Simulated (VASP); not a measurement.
All values below come from PBE GGA, VASP's PBE PAW potentials (set 64) (plane waves; VASP).

The input files of a VASP run:

**KPOINTS**
```
Automatic mesh
0
Gamma
1 1 1
0 0 0
```

**INCAR**
```
SYSTEM  =  Ti24FO47
PREC  =  Normal; ENCUT  =  400; LREAL  =  Auto
LASPH  =  .TRUE.; ISYM  =  0
EDIFF  =  1E-6; NELM  =  100; NELMIN  =  4
ALGO  =  Fast; LMAXMIX  =  4
ISMEAR  =  0; SIGMA  =  0.05
GGA  =  PE
ISPIN  =  2; NUPDOWN  =  1
LWAVE  =  .TRUE.; LCHARG  =  .FALSE.; LORBIT  =  11
LHYPERFINE  =  .TRUE.
```

POSCAR:
```
Ti24FO47
1
    9.3140107706     0.0000000000     0.0000000000
    0.0000000000     9.3140107706     0.0000000000
    0.0000000000     0.0000000000     8.9087617587
Ti O F
24 47 1
Direct
  0.2498393164   0.2497056403   0.9998299769
  0.9953898698   0.0045090848   0.1645149753
  0.2504331179   0.2503117766   0.3332527317
  0.9956238327   0.0045848898   0.5022757383
  0.2501929264   0.2499437337   0.6665521658
  0.0068763053   0.9932225729   0.8333859235
  0.2504974771   0.7498006198   0.0019265518
  0.9990684689   0.4988452327   0.1664197595
  0.2363986238   0.7622687362   0.3330103373
  0.9989606288   0.4988013395   0.4995747389
  0.2504360265   0.7497847189   0.6639842238
  0.0022047185   0.5021529827   0.8330857105
  0.7544654359   0.2457285850   0.9978283969
  0.5005327545   0.0004442142   0.1665005852
  0.7489538231   0.2499141098   0.3331161822
  0.5005816832   0.0003122540   0.4996260586
  0.7544663093   0.2455866594   0.6682838270
  0.4984021168   0.9983806802   0.8331370436
  0.7500236675   0.7498414862   0.9998930249
  0.5092580677   0.4903764270   0.1572697325
  0.7495003669   0.7493535648   0.3331668858
  0.5094876656   0.4907687510   0.5096523291
  0.7503775180   0.7500823473   0.6665353404
  0.4931937969   0.5070959828   0.8334624950
  0.3482035825   0.3492711999   0.1678780103
  0.1511363668   0.1523550693   0.1669397736
  0.4012898132   0.0975651385   0.0002984012
  0.0972920578   0.4022180889   0.0004531491
  0.3482059176   0.3491706800   0.4994759853
  0.1511988678   0.1523168461   0.5004978612
  0.4011669632   0.0975684713   0.3336190405
  0.0962872866   0.4017044930   0.3336298519
  0.3477571473   0.3484593462   0.8337105647
  0.1516854838   0.1518015597   0.8336915128
  0.4012404358   0.0975023260   0.6669550427
  0.0973307734   0.4022696662   0.6667964858
  0.3478783217   0.8464451306   0.1680852327
  0.1531194558   0.6517196551   0.1678654775
  0.4024499556   0.5973351551   0.0031978050
  0.0984234390   0.9013493278   0.0021227931
  0.3478633488   0.8463075432   0.4987086621
  0.1529979759   0.6518379888   0.4989652904
  0.0953236781   0.9042378607   0.3335101367
  0.3483065641   0.8460663291   0.8334448328
  0.1535113852   0.6513141778   0.8335083800
  0.4022479956   0.5971256358   0.6637227971
  0.0984146068   0.9013081335   0.6648536770
  0.8464349710   0.3482944698   0.1666852884
  0.6511388386   0.1533004107   0.1665806192
  0.9020882452   0.0974966394   0.9983269234
  0.5982454919   0.4013984930   0.9974825175
  0.8464456970   0.3482920943   0.5004368067
  0.6511110796   0.1532572202   0.5006383823
  0.9003732476   0.0990775257   0.3335324332
  0.5960139856   0.4035530940   0.3335029134
  0.8473948122   0.3477393235   0.8335664081
  0.6517451740   0.1522446965   0.8334721310
  0.9020870969   0.0974276404   0.6687182327
  0.5983554952   0.4014710071   0.6694433048
  0.8473159814   0.8483492563   0.1665888353
  0.6503779010   0.6512881318   0.1676459813
  0.9019168286   0.5981645527   0.0002056799
  0.5974464761   0.9023560581   0.0003321501
  0.8473288885   0.8483476557   0.5002610854
  0.6504673126   0.6514654157   0.4992319734
  0.9020491104   0.5984196048   0.3335352958
  0.5980434837   0.9034434246   0.3335730727
  0.8478937819   0.8479210688   0.8334710661
  0.6509811146   0.6520520212   0.8334007927
  0.9019477944   0.5982526439   0.6669356419
  0.5972895822   0.9022251025   0.6667389768
  0.4003636698   0.5992322371   0.3335159897
```

POTCAR, in this order: Ti O F (PBE.64 set). Program: vasp_gam. Read from the step before: WAVECAR. The INCAR's line for the spin-polarised start is left out here.

Output

OSZICAR:
```
       N       E                     dE             d eps       ncg     rms          rms(c)
DAV:   1    -0.631460107961E+03   -0.63146E+03   -0.34206E-04  1476   0.528E-02    0.583E-02
RMM:   2    -0.631460155630E+03   -0.47670E-04   -0.76589E-04  1126   0.607E-02    0.130E-01
RMM:   3    -0.631460065998E+03    0.89633E-04   -0.20342E-04  1017   0.442E-02    0.252E-02
RMM:   4    -0.631460060516E+03    0.54813E-05   -0.43835E-05  1090   0.127E-02    0.858E-03
RMM:   5    -0.631460061283E+03   -0.76689E-06   -0.10154E-05  1049   0.646E-03    0.497E-03
RMM:   6    -0.631460061288E+03   -0.42019E-08   -0.15248E-06   719   0.295E-03
   1 F= -.63146006E+03 E0= -.63144478E+03  d E =-.305645E-01  mag=     1.0000
```

File OUTCAR:
```
------------------------ aborting loop because EDIFF is reached ----------------------------------------
  FORCE on cell =-STRESS in cart. coord.  units (eV):
  Direction    XX          YY          ZZ          XY          YZ          ZX
  --------------------------------------------------------------------------------------
  Total      -24.0311020    -23.9728734    -20.7335947     -5.4733548      0.0184731     -0.0143422
  in kB      -49.8188218    -49.6981083    -42.9827670    -11.3467992      0.0382965     -0.0297329
  external PRESSURE =     -47.4998990 kB  Pullay stress =       0.0000000 kB
  volume of cell :      772.84
      direct lattice vectors                 reciprocal lattice vectors
     9.314010771  0.000000000  0.000000000     0.107365132  0.000000000  0.000000000
     0.000000000  9.314010771  0.000000000     0.000000000  0.107365132  0.000000000
     0.000000000  0.000000000  8.908761759     0.000000000  0.000000000  0.112249045
 POSITION                                       TOTAL-FORCE (eV/Angst)
 -----------------------------------------------------------------------------------
      2.32701      2.32576      8.90725         0.004081     -0.010161     -0.006683
      9.27107      0.04200      1.46562         0.001754     -0.000881     -0.002330
      2.33254      2.33141      2.96887         0.006146     -0.013326      0.004063
      9.27325      0.04270      4.47465        -0.001102      0.007361     -0.000185
      2.33030      2.32798      5.93815        -0.002856     -0.013197      0.002723
      0.06405      9.25089      7.42444         0.006528      0.000517      0.007649
      2.33314      6.98365      0.01716         0.013004     -0.002059      0.011269
      9.30533      4.64625      1.48259        -0.020826      0.001148      0.002697
      2.20182      7.09978      2.96671         0.015966     -0.013538     -0.010508
      9.30433      4.64584      4.45059        -0.014317     -0.006215      0.006879
      2.33256      6.98350      5.91528         0.006429     -0.007542     -0.009150
      0.02053      4.67706      7.42176         0.002563      0.005822     -0.017815
      7.02710      2.28872      8.88942        -0.003757      0.000612     -0.008204
      4.66197      0.00414      1.48331         0.007577      0.015392     -0.002379
      6.97576      2.32770      2.96765         0.008646     -0.009744     -0.007480
      4.66242      0.00291      4.45105         0.009553      0.022825      0.007420
      7.02711      2.28740      5.95358        -0.004102      0.006292      0.006060
      4.64212      9.29893      7.42222        -0.005116     -0.010659     -0.015067
      6.98573      6.98403      8.90781         0.011618     -0.001029     -0.005488
      4.74324      4.56737      1.40108        -0.008169      0.010425     -0.011756
      6.98085      6.97949      2.96810         0.013128     -0.007847     -0.005629
      4.74537      4.57103      4.54037         0.006218     -0.002692      0.023694
      6.98902      6.98628      5.93800         0.004710     -0.005514      0.001615
      4.59361      4.72310      7.42512         0.009553     -0.005862     -0.005403
      3.24317      3.25312      1.49559        -0.004238      0.006981     -0.002523
      1.40769      1.41904      1.48723        -0.003098     -0.004228     -0.005662
      3.73762      0.90872      0.00266         0.002226      0.000360      0.009207
      0.90618      3.74626      0.00404        -0.000312      0.000043     -0.001185
      3.24319      3.25218      4.44971         0.002561      0.015341     -0.007317
      1.40827      1.41868      4.45882        -0.008737     -0.004813     -0.007209
      3.73647      0.90875      2.97213        -0.010122     -0.001562     -0.000538
      0.89682      3.74148      2.97223         0.018405      0.004271     -0.000438
      3.23901      3.24555      7.42733        -0.008049      0.001969     -0.001421
      1.41280      1.41388      7.42716         0.001836      0.011094     -0.005612
      3.73716      0.90814      5.94174         0.004544      0.000184     -0.009602
      0.90654      3.74674      5.94033        -0.004793      0.002854     -0.001206
      3.24014      7.88380      1.49743         0.007179      0.009801      0.002851
      1.42616      6.07012      1.49547        -0.011767     -0.010002     -0.000556
      3.74842      5.56359      0.02849         0.005124     -0.013277     -0.009878
      0.91672      8.39518      0.01891        -0.006746      0.002304     -0.001308
      3.24000      7.88252      4.44288         0.012787      0.015986      0.011211
      1.42502      6.07123      4.44516        -0.007130     -0.014162      0.009266
      0.88785      8.42208      2.97116         0.004799     -0.007149     -0.002840
      3.24413      7.88027      7.42496         0.002315      0.008756      0.002112
      1.42981      6.06635      7.42553        -0.006206      0.001220      0.000943
      3.74654      5.56163      5.91295         0.007594     -0.000798      0.013746
      0.91663      8.39479      5.92302        -0.001839     -0.000561      0.002960
      7.88370      3.24402      1.48496         0.001801      0.004108      0.009016
      6.06471      1.42784      1.48403        -0.007218     -0.011318      0.007200
      8.40206      0.90808      8.89386        -0.007112      0.004563      0.005215
      5.57206      3.73863      8.88633         0.009071     -0.010028      0.014869
      7.88380      3.24400      4.45827         0.002797      0.004692     -0.006808
      6.06446      1.42744      4.46007        -0.001593     -0.007704     -0.012325
      8.38609      0.92281      2.97136        -0.013517      0.011913      0.000421
      5.55128      3.75870      2.97110         0.006312     -0.008099      0.004099
      7.89264      3.23885      7.42604        -0.012091     -0.011016     -0.000401
      6.07036      1.41801      7.42520         0.012926      0.012377      0.006205
      8.40205      0.90744      5.95745        -0.003773      0.005447     -0.009213
      5.57309      3.73931      5.96391        -0.000925      0.000801     -0.018963
      7.89191      7.90153      1.48410         0.002038      0.005566      0.005558
      6.05763      6.06610      1.49352        -0.004429      0.013587      0.009701
      8.40046      5.57131      0.00183        -0.000088      0.000172      0.010707
      5.56462      8.40455      0.00296        -0.008067      0.002631      0.008297
      7.89203      7.90152      4.45671         0.007050      0.010332      0.000677
      6.05846      6.06776      4.44754        -0.021275     -0.005812     -0.000321
      8.40170      5.57369      2.97139        -0.001692      0.009914      0.002230
      5.57018      8.41468      2.97172        -0.007808     -0.021025     -0.002522
      7.89729      7.89755      7.42520        -0.010787     -0.004797      0.005433
      6.06325      6.07322      7.42457         0.004343      0.002582      0.005651
      8.40075      5.57213      5.94157         0.002420     -0.006565     -0.005565
      5.56316      8.40333      5.93982        -0.003126      0.007890      0.000470
      3.72899      5.58126      2.97121        -0.008818      0.005052     -0.000623
 -----------------------------------------------------------------------------------
    total drift:                               -0.029866      0.017353      0.043428
  FREE ENERGIE OF THE ION-ELECTRON SYSTEM (eV)
  ---------------------------------------------------
  free  energy   TOTEN  =      -631.4600612876 eV

  energy  without entropy=     -631.4294967843  energy(sigma->0) =     -631.44477904

 total charge

# of ion       s       p       d       tot
------------------------------------------
    1        0.528   1.031   2.516   4.076
    2        0.534   1.034   2.546   4.113
    3        0.529   1.034   2.520   4.084
    4        0.534   1.034   2.546   4.113
    5        0.528   1.031   2.516   4.076
    6        0.531   1.026   2.553   4.109
    7        0.533   1.041   2.529   4.103
    8        0.531   1.040   2.522   4.094
    9        0.543   1.031   2.607   4.181
   10        0.531   1.040   2.522   4.093
   11        0.533   1.041   2.530   4.103
   12        0.531   1.040   2.522   4.092
...
```
(Selected blocks of OUTCAR.)

At this cut-off the stress carries a Pulay error, which pulls relaxed volumes low.  The supercell is sampled at Γ alone, which is coarse: total energies, pressure and levels can be off, energies of defects by several tenths of an eV. The run has a spin-polarised start.

The cell is a supercell of rutile TiO2 with one O replaced by F, in the neutral state. The extra electron is spread over many Ti sites here; plain PBE tends to delocalise such electrons, and a small polaron on one Ti was not tried.
